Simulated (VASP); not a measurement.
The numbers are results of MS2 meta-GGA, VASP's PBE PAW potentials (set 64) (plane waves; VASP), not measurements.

Input for VASP

### INCAR
```
# general
SYSTEM  = HgS
PREC    = Accurate
ENCUT   = 520
LREAL   = .FALSE.
LASPH   = .TRUE.

# electronic loop
EDIFF   = 1E-7   # SCF stop (eV)
NELM    = 100   # most electronic steps
ALGO    = Normal
LMAXMIX = 6   # l cut-off of mixed one-centre charges
LMIXTAU = .TRUE.

# smearing
ISMEAR  = -5   # tetrahedra, Bloechl

# functional
METAGGA = MS2

# ions
ISIF    = 2   # forces and stress, cell fixed

# output
LWAVE   = .FALSE.
LCHARG  = .FALSE.
LORBIT  = 11   # lm-projected
NEDOS   = 601   # DOS grid
```

### POSCAR
```
HgS
1.0
  0.0000000000   2.9646484885   2.9646484885
  2.9646484885   0.0000000000   2.9646484885
  2.9646484885   2.9646484885   0.0000000000
Hg S
1 1
direct
  0.0000000000   0.0000000000   0.0000000000
  0.2500000000   0.2500000000   0.2500000000
```

KPOINTS_OPT:
```
k-points along high-symmetry lines
10
Line-mode
Reciprocal
  0.000000   0.000000   0.000000 ! GAMMA
 -0.500000  -0.500000   0.000000 ! X

 -0.500000  -0.500000   0.000000 ! X
 -0.375000  -0.375000   0.250000 ! U

 -0.375000  -0.000000   0.375000 ! K
  0.000000   0.000000   0.000000 ! GAMMA

  0.000000   0.000000   0.000000 ! GAMMA
 -0.000000  -0.000000   0.500000 ! L

 -0.000000  -0.000000   0.500000 ! L
 -0.500000  -0.250000   0.250000 ! W

 -0.500000  -0.250000   0.250000 ! W
 -0.500000  -0.500000   0.000000 ! X
```

KPOINTS:
```
Automatic mesh
0
Gamma
12 12 12
0 0 0
```

POTCAR, in this order: Hg S (PBE.64 set). Program: vasp_std.

Output

File OUTCAR:
```
 ion  position               nearest neighbor table
   1  0.000  0.000  0.000-   2 2.57   2 2.57   2 2.57   2 2.57
   2  0.250  0.250  0.250-   1 2.57   1 2.57   1 2.57   1 2.57
  LATTYP: Found a face centered cubic cell.
 ALAT       =     5.9292969770
 Subroutine PRICEL returns:
 Original cell was already a primitive cell.
 Subroutine GETGRP returns: Found 24 space group operations
The static configuration has the point symmetry T_d .
The dynamic configuration has the point symmetry T_d .
 Subroutine INISYM returns: Found 24 space group operations
 Subroutine IBZKPT returns following result:
 Found     72 irreducible k-points:

 Following reciprocal coordinates:
            Coordinates               Weight
  0.000000  0.000000  0.000000      1.000000
  0.083333  0.000000  0.000000      8.000000
  0.166667  0.000000  0.000000      8.000000
  0.250000  0.000000  0.000000      8.000000
  0.333333  0.000000  0.000000      8.000000
  0.416667  0.000000  0.000000      8.000000
  0.500000  0.000000  0.000000      4.000000
  0.083333  0.083333  0.000000      6.000000
  0.166667  0.083333  0.000000     24.000000
  0.250000  0.083333  0.000000     24.000000
  0.333333  0.083333  0.000000     24.000000
  0.416667  0.083333  0.000000     24.000000
  0.500000  0.083333  0.000000     24.000000
 -0.416667  0.083333  0.000000     24.000000
 -0.333333  0.083333  0.000000     24.000000
 -0.250000  0.083333  0.000000     24.000000
 -0.166667  0.083333  0.000000     24.000000
 -0.083333  0.083333  0.000000     12.000000
  0.166667  0.166667  0.000000      6.000000
  0.250000  0.166667  0.000000     24.000000
  0.333333  0.166667  0.000000     24.000000
  0.416667  0.166667  0.000000     24.000000
  0.500000  0.166667  0.000000     24.000000
 -0.416667  0.166667  0.000000     24.000000
 -0.333333  0.166667  0.000000     24.000000
 -0.250000  0.166667  0.000000     24.000000
 -0.166667  0.166667  0.000000     12.000000
  0.250000  0.250000  0.000000      6.000000
  0.333333  0.250000  0.000000     24.000000
  0.416667  0.250000  0.000000     24.000000
  0.500000  0.250000  0.000000     24.000000
 -0.416667  0.250000  0.000000     24.000000
 -0.333333  0.250000  0.000000     24.000000
 -0.250000  0.250000  0.000000     12.000000
  0.333333  0.333333  0.000000      6.000000
  0.416667  0.333333  0.000000     24.000000
  0.500000  0.333333  0.000000     24.000000
 -0.416667  0.333333  0.000000     24.000000
 -0.333333  0.333333  0.000000     12.000000
  0.416667  0.416667  0.000000      6.000000
   k-points           NKPTS =     72   k-points in BZ     NKDIM =     72   number of bands    NBANDS=     13
   number of dos      NEDOS =    601   number of ions     NIONS =      2
   total plane-waves  NPLWV =  32768
   dimension x,y,z NGX =    32 NGY =   32 NGZ =   32
   dimension x,y,z NGXF=    64 NGYF=   64 NGZF=   64
   ions per type =               1   1
   PREC   = accura    normal or accurate (medium, high low for compatibility)
   ISTART =      0    job   : 0-new  1-cont  2-samecut
   ICHARG =      2    charge: 1-file 2-atom 10-const
   ISPIN  =      1    spin polarized calculation?
   LNONCOLLINEAR =      F non collinear calculations
   LSORBIT =      F    spin-orbit coupling
   INIWAV =      1    electr: 0-lowe 1-rand  2-diag
   ENCUT  =  520.0 eV  38.22 Ry    6.18 a.u.   7.80  7.80  7.80*2*pi/ulx,y,z
   NELM   =    100;   NELMIN=  2; NELMDL= -5     # of ELM steps
   EDIFF  = 0.1E-06   stopping-criterion for ELM
   LREAL  =      F    real-space projection
   NLSPLINE    = F    spline interpolate recip. space projectors
   LMAXMIX     =    6 max onsite mixed and CHGCAR
...
```

OSZICAR:
```
       N       E                     dE             d eps       ncg     rms          rms(c)
DAV:   1     0.114806827148E+03    0.11481E+03   -0.84842E+03  1888   0.121E+03
DAV:   2    -0.203769253286E+01   -0.11684E+03   -0.11013E+03  2037   0.276E+02
DAV:   3    -0.754501092213E+01   -0.55073E+01   -0.54735E+01  2327   0.647E+01
DAV:   4    -0.758629582212E+01   -0.41285E-01   -0.41274E-01  2007   0.591E+00
DAV:   5    -0.758679207705E+01   -0.49625E-03   -0.49625E-03  2292   0.635E-01    0.193E+01
DAV:   6     0.112120949794E+02    0.18799E+02   -0.24558E+01  1882   0.802E+01    0.887E+00
DAV:   7     0.992685801759E+01   -0.12852E+01   -0.12803E+00  1937   0.114E+01    0.662E+00
DAV:   8     0.100684650323E+02    0.14161E+00   -0.41814E+00  1882   0.310E+01    0.658E+00
DAV:   9     0.100263566717E+02   -0.42108E-01   -0.23433E+00  1872   0.254E+01    0.987E-01
DAV:  10     0.101873662177E+02    0.16101E+00   -0.21954E-01  1872   0.654E+00    0.132E+00
DAV:  11     0.101395618171E+02   -0.47804E-01   -0.26974E-02  1902   0.275E+00    0.385E-01
DAV:  12     0.101404415824E+02    0.87977E-03   -0.45668E-03  1947   0.796E-01    0.287E-01
DAV:  13     0.101375490171E+02   -0.28926E-02   -0.61082E-04  1947   0.365E-01    0.137E-01
DAV:  14     0.101367308058E+02   -0.81821E-03   -0.72209E-04  1882   0.379E-01    0.524E-02
DAV:  15     0.101367897784E+02    0.58973E-04   -0.14818E-04  1882   0.144E-01    0.413E-02
DAV:  16     0.101367135601E+02   -0.76218E-04   -0.47376E-05  1897   0.957E-02    0.234E-02
DAV:  17     0.101367043297E+02   -0.92304E-05   -0.10067E-05  2112   0.397E-02    0.107E-02
DAV:  18     0.101367004101E+02   -0.39196E-05   -0.13745E-06  1902   0.130E-02    0.444E-03
DAV:  19     0.101366969921E+02   -0.34180E-05   -0.10476E-06  1902   0.139E-02    0.281E-03
DAV:  20     0.101366976573E+02    0.66526E-06   -0.12302E-07  1439   0.545E-03    0.149E-03
DAV:  21     0.101366974777E+02   -0.17967E-06   -0.44356E-08   996   0.281E-03    0.690E-04
DAV:  22     0.101366978365E+02    0.35888E-06   -0.25331E-08   956   0.237E-03    0.268E-04
DAV:  23     0.101366978070E+02   -0.29578E-07   -0.13119E-09   951   0.465E-04
   1 F= 0.10136698E+02 E0= 0.10136698E+02  d E =0.000000E+00
       N       E                     dE             ncg
```

File OUTCAR:
```
------------------------ aborting loop because EDIFF is reached ----------------------------------------
  FORCE on cell =-STRESS in cart. coord.  units (eV):
  Direction    XX          YY          ZZ          XY          YZ          ZX
  --------------------------------------------------------------------------------------
  Total       -0.0059698     -0.0059698     -0.0059698      0.0000000      0.0000000      0.0000000
  in kB       -0.1835359     -0.1835359     -0.1835359      0.0000000      0.0000000      0.0000000
  external PRESSURE =      -0.1835359 kB  Pullay stress =       0.0000000 kB
  volume of cell :       52.11
      direct lattice vectors                 reciprocal lattice vectors
     0.000000000  2.964648488  2.964648488    -0.168654059  0.168654059  0.168654059
     2.964648488  0.000000000  2.964648488     0.168654059 -0.168654059  0.168654059
     2.964648488  2.964648488  0.000000000     0.168654059  0.168654059 -0.168654059
 POSITION                                       TOTAL-FORCE (eV/Angst)
 -----------------------------------------------------------------------------------
      0.00000      0.00000      0.00000         0.000000      0.000000      0.000000
      1.48232      1.48232      1.48232        -0.000000     -0.000000     -0.000000
 -----------------------------------------------------------------------------------
    total drift:                                0.000004      0.000004      0.000004
  FREE ENERGIE OF THE ION-ELECTRON SYSTEM (eV)
  ---------------------------------------------------
  free  energy   TOTEN  =        10.1366978070 eV

  energy  without entropy=       10.1366978070  energy(sigma->0) =       10.13669781

 total charge

# of ion       s       p       d       tot
------------------------------------------
    1        0.659   0.392   9.394  10.445
    2        1.336   2.328   0.000   3.664
--------------------------------------------------
tot          1.995   2.721   9.394  14.110
```
(Selected blocks of OUTCAR.)

### OUTCAR
```
 val. band max:        1.5334782306   @ k =   0.0000   0.0000   0.0000

 cond. band min:       1.5334782374   @ k =   0.0000   0.0000   0.0000


 Fermi energy:         1.5351261532

 k-point     1 :       0.0000    0.0000    0.0000
  band No.  band energies     occupation
      1     -12.0573      2.00000
      2      -5.3131      2.00000
      3      -5.3131      2.00000
      4      -5.3131      2.00000
      5      -4.4366      2.00000
      6      -4.4366      2.00000
      7       1.2258      2.00000
      8       1.5335      2.00000
      9       1.5335      2.00000
     10       1.5335      0.00001
     11       7.8694      0.00000
     12       7.8694      0.00000
     13       7.8694      0.00000

 k-point     2 :       0.0833    0.0000    0.0000
  band No.  band energies     occupation
      1     -12.0270      2.00000
      2      -5.3020      2.00000
      3      -5.2967      2.00000
      4      -5.2967      2.00000
      5      -4.4379      2.00000
      6      -4.4379      2.00000
      7       0.5444      2.00000
      8       1.4671      2.00000
      9       1.4671      2.00000
     10       2.1201     -0.00000
     11       7.6251      0.00000
     12       7.9652      0.00000
     13       7.9652      0.00000

 k-point     3 :       0.1667    0.0000    0.0000
  band No.  band energies     occupation
      1     -11.9433      2.00000
      2      -5.2544      2.00000
      3      -5.2533      2.00000
      4      -5.2533      2.00000
      5      -4.4384      2.00000
      6      -4.4384      2.00000
      7      -0.3547      2.00000
      8       1.2905      2.00000
      9       1.2905      2.00000
     10       2.7103      0.00000
     11       7.3077      0.00000
     12       8.1989      0.00000
     13       8.1989      0.00000

 k-point     4 :       0.2500    0.0000    0.0000
  band No.  band energies     occupation
      1     -11.8264      2.00000
      2      -5.1987      2.00000
      3      -5.1987      2.00000
...
```

For a metal the tetrahedron method with Blöchl corrections gives inexact stress and forces. Unless said otherwise, spin-orbit coupling is left out, though it shifts the bands of the heavy elements here.

The compound is HgS in the zinc blende structure, metacinnabar; cinnabar is the stable form. It was relaxed first.
